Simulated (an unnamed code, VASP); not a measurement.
# Cross-check of SnS2 (1T-SnS2 monolayer) between VASP and the unnamed code

One calculation is typed for both programs; each brings its own data sets. How far apart do they land? Of the first pair: The structure shown is the start of the unnamed-code relaxation below; VASP solves that cell, so the two are compared at the walk's first step.

Calculated with the unnamed code; plane waves, with VASP 6.6.1 beside it; PBE with D3(BJ).

## 1. The starting structure

The cell holds 3 atoms: 2 S and 1 Sn. Cell: a = 3.700 Å, b = 3.700 Å, c = 34.615 Å, α = 90.0°, β = 90.0°, γ = 120.0°. Vacuum lies along c.

Structure file:

```cif
data_structure
_symmetry_space_group_name_H-M 'P 1'
_symmetry_Int_Tables_number 1
_cell_length_a 3.7000
_cell_length_b 3.7000
_cell_length_c 34.6152
_cell_angle_alpha 90.000
_cell_angle_beta 90.000
_cell_angle_gamma 120.000
_cell_volume 410.39
loop_
_atom_site_label
_atom_site_type_symbol
_atom_site_fract_x
_atom_site_fract_y
_atom_site_fract_z
_atom_site_occupancy
S1 S 0.66667 0.33333 0.47378 1
S2 S 0.33333 0.66667 0.52622 1
Sn3 Sn 0.00000 0.00000 0.50000 1
```

## 2. The unnamed code: relaxation, PBE with D3(BJ)

The unnamed code runs on its default PAW (the set named soft_2) files.

The two programs are compared at the cell with which this relaxation starts, whose forces are those of its first step.

Contents of input.yaml:

```yaml
crystal:
  lattice:
    - [3.7, 0.0, 0.0]
    - [-1.85, 3.204293994, 0.0]
    - [0.0, 0.0, 34.6151668408]
  atoms:
    - { symbol: S, position: [0.6666666667, 0.3333333333, 0.4737807585] }
    - { symbol: Sn, position: [0.0, 0.0, 0.5] }
    - { symbol: S, position: [0.3333333333, 0.6666666667, 0.5262192415] }
  periodic: [true, true, false]
kpoints:
  mp_grid: { grid: [12, 12, 1] }
hamiltonian:
  xc: pbe
  dispersion: d3bj
scf:
  occupations: { method: fermi_dirac, width: 0.05 }
  convergence: { dr2_threshold: 1.0e-09 }
relax:
  f_tol: 0.004
  max_steps: 90
  cell: {}
output:
  write_potential: true
  write_density: true
  volumetric_format: npy
```

Launch:

```
dft run input.yaml --threads 4 --pin off --max-ram 8192MiB --backend cpu --events-out ev --progress --plain --runs-dir out
```

Numbers of over 12 decimals in the logs are rounded to 6 here.

What it wrote:

```text
Warning: relax.cell: scf.convergence.dr2_threshold = 1e-9 eV is looser than the 2.1490253459e-10 eV advised for a relaxation that steers and ends on the stress (1e-10 eV for each atom of the cell: 3, times the square of relax.cell.stress_2d_tol = 0.05 N/m over 11.8 Å (the atoms' height at the walk's start and 5 Å past either face), 4.232e-2 GPa, over a crystal's default 0.05). What an SCF threshold leaves in a stress goes as its square root, and in the free energy as the threshold itself, and one threshold admits the most on a small cell: [figures from the program's tests cut] Set scf.convergence.dr2_threshold to 2.1490253459e-10 eV or tighter. [rest of the remark cut]
Engine: dft, x86_64-unknown-linux-gnu
Pseudopotentials: kind: paw
Pseudopotential: S, paw, valence charge 6, recommended cutoff 420 eV (normal), S.paw
Pseudopotential: Sn, paw, valence charge 14, recommended cutoff 420 eV (normal), Sn.paw
Functional definition: PBE
  parameter kappa = 0.804
  parameter beta = 0.066725
  exchange = pbe_x(kappa = kappa, mu = beta*pi^2/3)
  correlation = pbe_c(beta = beta)
Crystal: 3 atoms, lattice volume = 410.394 Å³
Basis set: ecut = 420 eV, 8011 PW (Γ), exchange–correlation on 50×50×480 points (8 copies of the dense FFT grid, shifted against one another)
Bands: 17, of which v1, the nominal top of the filled ones, is band 13 counted from 1 (12 counted from 0)
Symmetry: 12 space group operations
Space group: P-3m1 (ITA 164), of the structure as read, at distance tolerance 7.4e-5 Å
k-points: 19 of 144
Non-local potential: S, projectors of the file, l = 0: 2, l = 1: 2, l = 2: 2
Non-local potential: Sn, projectors of the file, l = 0: 2, l = 1: 2, l = 2: 2, l = 3: 2
PAW form: soft (Blöchl's): semilocal exchange-correlation on the pseudo side does not see the compensation charge
PAW one-centre angular grid: S, 110 points (default); XC on 64 Gauss nodes
PAW one-centre angular grid: Sn, 590 points (default); XC on 64 Gauss nodes
Initial density: superposition of atomic densities (neutral atoms: chi_scale 0, normalization atom), corrected by the library's trained network
Initial wavefunctions: pseudopotential atomic-orbital guess
Functional: x = pbe(κ = 0.804, μ = 0.219515), c = pbe(β = 0.066725)
SCF iter   1: F=—  HF=-7826.616416 eV  |F-HF|=—  |Δ(HF+E_count)|=         —  Δρ=1.85e-3  dr2=1.98e-2  ethr=1.77e-3  ⟨swp⟩=16.5  Hψ=3668  notcnv=0
preconditioner: auto → Resta (q_TF=auto, 1.723 Å⁻¹)  ε∞=1.3  [insulator: Δε(μ)=1.723 eV  Ē_g=17.018 eV  σ=0.050 eV  W_gap=1.00  n_scr=18 (ndim 8)  ℏωp=9.3 eV  f_vac=0.825  D(μ)=0.00/eV (n_scr^D=0)  ε∞_Penn≈1.3  vacuum switching on, ρ_ref=2.1e-2 e/Å³]
SCF iter   2: F=—  HF=-7826.608896 eV  |F-HF|=—  |Δ(HF+E_count)|=   7.52e-3  Δρ=6.13e-4  dr2=1.10e-3  ethr=7.63e-5  ⟨swp⟩=4.0  Hψ=1016  notcnv=0
SCF iter   3: F=—  HF=-7826.608820 eV  |F-HF|=—  |Δ(HF+E_count)|=   7.58e-5  Δρ=2.66e-4  dr2=1.81e-4  ethr=4.25e-6  ⟨swp⟩=3.6  Hψ=750  notcnv=0
SCF iter   4: F=—  HF=-7826.609102 eV  |F-HF|=—  |Δ(HF+E_count)|=   2.82e-4  Δρ=3.49e-5  dr2=4.52e-6  ethr=6.96e-7  ⟨swp⟩=3.7  Hψ=690  notcnv=0
SCF iter   5: F=—  HF=-7826.609112 eV  |F-HF|=—  |Δ(HF+E_count)|=   9.34e-6  Δρ=8.23e-6  dr2=2.49e-7  ethr=1.74e-8  ⟨swp⟩=3.6  Hψ=793  notcnv=0
SCF iter   6: F=—  HF=-7826.609137 eV  |F-HF|=—  |Δ(HF+E_count)|=   2.51e-5  Δρ=2.36e-6  dr2=1.15e-8  ethr=9.57e-10  ⟨swp⟩=3.4  Hψ=647  notcnv=0
SCF iter   7: F=-7826.609137 eV  HF=-7826.609137 eV  |F-HF|=1.82e-12  |Δ(HF+E_count)|=   1.18e-8  Δρ=3.80e-7  dr2=7.21e-10  ethr=3.85e-12  ⟨swp⟩=14.4  Hψ=3053  notcnv=0
SCF 1 converged in 7 iterations: F = -7826.609137 eV  dr2 = 7.21e-10
  greatest PAW one-centre occupation: 0.994 electrons in one spin orbital (limit 2), on the Sn atom at site 1 (counted from 0), in its partial waves of l = 2
relax step   1: F+E_penalty+E_count = -7826.60913682 eV  Δ(F+E_penalty+E_count) = +0.000e0 eV  max|allowed force component| = 6.160e0 eV/Å  Δτ_max = 0.0000 Å  P = +24.793 N/m  Ω = 410.394 Å³  fix = [c, alpha, beta]  reactions: c +0.000 N/m  (7 SCF iters, accepted)
[...]
relax step   5: F+E_penalty+E_count = -7830.16601893 eV  Δ(F+E_penalty+E_count) = -3.852e-3 eV  max|allowed force component| = 2.515e-2 eV/Å  Δτ_max = 0.0123 Å  P = -0.332 N/m  Ω = 405.409 Å³  energy of the carried Pulay correction = +5.054e-4 eV  fix = [c, alpha, beta]  reactions: c -0.000 N/m  (7 SCF iters, accepted)
[...]
relax step   6: F+E_penalty+E_count = -7830.16690455 eV  Δ(F+E_penalty+E_count) = -8.856e-4 eV  max|allowed force component| = 8.079e-3 eV/Å  Δτ_max = 0.0001 Å  P = -0.062 N/m  Ω = 403.483 Å³  energy of the carried Pulay correction = +7.024e-4 eV  fix = [c, alpha, beta]  reactions: c -0.000 N/m  (6 SCF iters, accepted)
[...]
relax step   7: F+E_penalty+E_count = -7830.16702548 eV  Δ(F+E_penalty+E_count) = -1.209e-4 eV  max|allowed force component| = 1.357e-3 eV/Å  Δτ_max = 0.0019 Å  P = -0.005 N/m  Ω = 402.821 Å³  energy of the carried Pulay correction = +7.703e-4 eV  fix = [c, alpha, beta]  reactions: c -0.000 N/m  (6 SCF iters, accepted)
[...]
relax step   8: F+E_penalty+E_count = -7830.16670956 eV  Δ(F+E_penalty+E_count) = +3.159e-4 eV  max|allowed force component| = 1.145e-3 eV/Å  Δτ_max = 0.0000 Å  P = -0.038 N/m  Ω = 402.821 Å³  fix = [c, alpha, beta]  reactions: c -0.000 N/m  stress off target by 3.80e-2 N/m on what of the cell is left free  SCF on the basis re-selected at this cell (its energy is not comparable with the rows above)  (4 SCF iters)
basis re-selected at this cell: Δ(F+E_penalty+E_count) = +3.159e-4 eV, ΔP = -0.033 N/m vs the last step (what re-selecting the basis moved, of the pressure what is left beyond the Pulay correction that the steps carried, after the strain that the cell walked since its last selection, with what the two solves' SCF thresholds leave and, on support functions, any second-order correction that the steps lacked; it is no m [...]
SCF converged after 4 iterations
Free energy (F): -7830.166710 eV
Harris-Foulkes:  -7830.166710 eV  (|F-HF|=6.37e-11)
Internal energy: -7830.166710 eV  (E = F + TS)
E sigma→0 (E₀):  -7830.166710 eV
Entropy (-TS):   -0.000000 eV (-0.000 meV/atom)
Fermi energy:    -5.950949 eV
--- Per-component energies (eV) ---
  E_band       = -458.834825
  E_kinetic    = 399.920416
  E_local      = -39753.377578  (includes V_loc(G=0)·N_el)
  E_nonlocal   = 26.941831
  E_hartree    = 19755.469804
  E_xc         = -574.351740
  E_vxc        = -268.248072  (∫ρ·V_xc dr)
  E_paw        = -5343.277482  (= ΣΔE_a)
  E_vpaw       = -375.012265  (= ΣTr[D̂ρ^β])
  E_aug_tail   = 0.000003  (compensation charges beyond the density's cutoff)
  E_ewald      = 17659.203300
  E_disp       = -0.695263  (pairwise vdW)
  E_smearing   = -0.000000  (= −TS)
  E_closure    = 0.000000  (closes the sum)
  Σ components = -7830.166710   (vs F -7830.166710, Δ=0.00e0)
--- Forces (eV/Å), atoms counted from 1 ---
  atom   1  S     -0.00000000    -0.00000000     0.00114500
  atom   2  Sn     0.00000000     0.00000000     0.00000000
  atom   3  S      0.00000000     0.00000000    -0.00114500
  max |Σ_I F_I| component: 1.85e-17 eV/Å
--- 2D stress c σ (N/m, compression-positive) ---
       -0.038046      -0.000000      -0.000000
       -0.000000      -0.038046      -0.000000
       -0.000000      -0.000000      -0.000000
  P = ½ c Tr σ = -0.0380 N/m
--- Band table (eV; the first three rows and the last of 19) ---
  k-point 0: bands = [... 9 lower, -7.2350, -7.2350, -6.8581, -6.8581, -4.3387, -2.9092, -1.3063, -1.3063]
  k-point 1: bands = [... 9 lower, -7.5832, -7.4614, -7.1537, -6.7894, -4.0411, -2.5095, -1.4563, -1.1356]
  k-point 2: bands = [... 9 lower, -7.8805, -7.8345, -7.4956, -6.7720, -3.8193, -2.0736, -1.1095, -0.7321]
  k-point 18: bands = [... 9 lower, -10.2980, -9.8903, -7.4165, -7.4165, -4.1081, -0.6434, -0.6434, 0.7752]
  the weakly bound empty levels are not read free of the cell's end (no_gap_told)
--- Relaxed structure (7 steps of the walk, 7 accepted, 1 SCFs on fresh bases) ---
  F+E_penalty+E_count = -7830.16670956 eV   max|allowed force component| = 1.145e-3 eV/Å   (the final SCF, on the basis selected at the relaxed cell)
  cell:  # Å, volume = 402.8211 Å³
    - [3.665706, 0, 0]
    - [-1.832853, 3.174594, 0]
    - [0, 0, 34.6151668408]
  atoms:
    - { symbol: S, position: [0.666667, 0.333333, 0.457135] }
    - { symbol: Sn, position: [0, 0, 0.5] }
    - { symbol: S, position: [0.333333, 0.666667, 0.542865] }
```

The job ended after 52 s (4 threads of Intel Xeon at 2.50GHz (Skylake/Cascade Lake), shared host; peak memory 0.74 GiB).

The column dr2 measures how far the density is from self-consistency, as an energy; F and HF (Harris–Foulkes) agree once it is small.

## 3. VASP: single point, PBE with D3(BJ), start cell, pair 1

The same cell, functional, mesh and smearing now go to VASP, with its own data sets.

Lines of VASP's logs that name or quote its potential files are left out.

Contents of INCAR:

```
SYSTEM = SnS2
PREC = Accurate
ENCUT = 400
EDIFF = 1E-06
NELM = 120
ISMEAR = -1
SIGMA = 0.05
LREAL = .FALSE.
ALGO = Normal
GGA = PE
IVDW = 12
NBANDS = 19
LORBIT = 11
LWAVE = .FALSE.
LCHARG = .FALSE.
ISIF = 2
LDIPOL = .TRUE.
IDIPOL = 3
DIPOL = 0.5 0.5 0.5
LVHAR = .TRUE.
LASPH = .TRUE.
GGA_COMPAT = .FALSE.
EFERMI = MIDGAP
NELMDL = -8
```

Contents of POSCAR:

```
SnS2
1.0
    3.7000000000      0.0000000000      0.0000000000
   -1.8500000000      3.2042940000      0.0000000000
    0.0000000000      0.0000000000     34.6151670000
S Sn
2 1
Direct
    0.6666666667      0.3333333333      0.4737807563
    0.3333333333      0.6666666667      0.5262192437
    0.0000000000      0.0000000000      0.4999999856
```

Contents of KPOINTS:

```
Automatic mesh
0
Gamma
12 12 1
0 0 0
```

The projector-augmented-wave data sets are S and Sn_d (PBE family, release 64).

Launch:

```
mpirun -np 1 vasp_std
```

What it wrote:

```text
[banner, memory and clock lines left out]
running    1 mpi-ranks, on    1 nodes
 distrk:  each k-point on    1 cores,    1 groups
 distr:  one band on    1 cores,    1 groups

 POSCAR found type information on POSCAR S Sn
 POSCAR found :  2 types and       3 ions
 LDA part: xc-table for (Slater+PW92), standard interpolation
 POSCAR, INCAR and KPOINTS ok, starting setup
 FFT: planning ... GRIDC
 FFT: planning ... GRID_SOFT
 FFT: planning ... GRID
 WAVECAR not read
 entering main loop
       N       E                     dE             d eps       ncg     rms          rms(c)
DAV:   1     0.190076649183E+03    0.19008E+03   -0.94864E+03   882   0.826E+02
DAV:   2     0.144998205286E+02   -0.17558E+03   -0.16909E+03   957   0.214E+02
DAV:   3    -0.977099870173E+01   -0.24271E+02   -0.23965E+02   989   0.932E+01
DAV:   4    -0.104957790195E+02   -0.72478E+00   -0.72388E+00  1086   0.185E+01
DAV:   5    -0.105027841947E+02   -0.70052E-02   -0.70028E-02  1119   0.173E+00
DAV:   6    -0.105030097966E+02   -0.22560E-03   -0.22560E-03  1125   0.246E-01
DAV:   7    -0.105030122722E+02   -0.24756E-05   -0.24756E-05  1109   0.271E-02
DAV:   8    -0.105030123571E+02   -0.84914E-07   -0.84790E-07   960   0.457E-03    0.147E+01
DAV:   9    -0.970502204577E+01    0.79799E+00   -0.14849E+00  1066   0.149E+01    0.100E+01
DAV:  10    -0.964914165119E+01    0.55880E-01   -0.12710E+00  1033   0.890E+00    0.144E+00
DAV:  11    -0.959859692575E+01    0.50545E-01   -0.32633E-01   997   0.619E+00    0.781E-01
DAV:  12    -0.959973334095E+01   -0.11364E-02   -0.12890E-02   857   0.804E-01    0.420E-01
DAV:  13    -0.959953456532E+01    0.19878E-03   -0.35275E-03  1107   0.910E-01    0.388E-01
DAV:  14    -0.959945217554E+01    0.82390E-04   -0.65732E-04   906   0.193E-01    0.267E-01
[...]
DAV:  20    -0.959980898817E+01   -0.13467E-04   -0.85345E-07   889   0.536E-03    0.187E-02
DAV:  21    -0.959984842931E+01   -0.39441E-04   -0.63899E-07   787   0.409E-03    0.174E-02
DAV:  22    -0.959986903148E+01   -0.20602E-04   -0.95425E-07   810   0.612E-03    0.851E-03
DAV:  23    -0.959988617550E+01   -0.17144E-04   -0.62230E-07   779   0.470E-03    0.610E-04
DAV:  24    -0.959989193683E+01   -0.57613E-05   -0.14451E-07   799   0.188E-03    0.292E-03
DAV:  25    -0.959989394805E+01   -0.20112E-05   -0.27090E-08   775   0.835E-04    0.210E-03
DAV:  26    -0.959989606457E+01   -0.21165E-05   -0.38724E-08   742   0.880E-04    0.164E-03
DAV:  27    -0.959989666895E+01   -0.60438E-06   -0.82954E-09   775   0.426E-04
   1 F= -.10349924E+02 E0= -.10349924E+02  d E =-.307853E-08
```

(Part 1 of 2 ends here.)

[Lines on the potential files, build, host, timing and source positions are cut from VASP's logs without a mark.]

[Logs are printed without paths, hosts, clocks, repeated set-up lines and the standing remarks that a program may print on its own settings, such as how far it seeks lower states.]

[Hosts, paths, dates, database ids (printed as entryN), source tags and the programs' standing remarks are cut or masked in the printed files.]

[VASP runs that did not converge can be left out without a line of their own.]
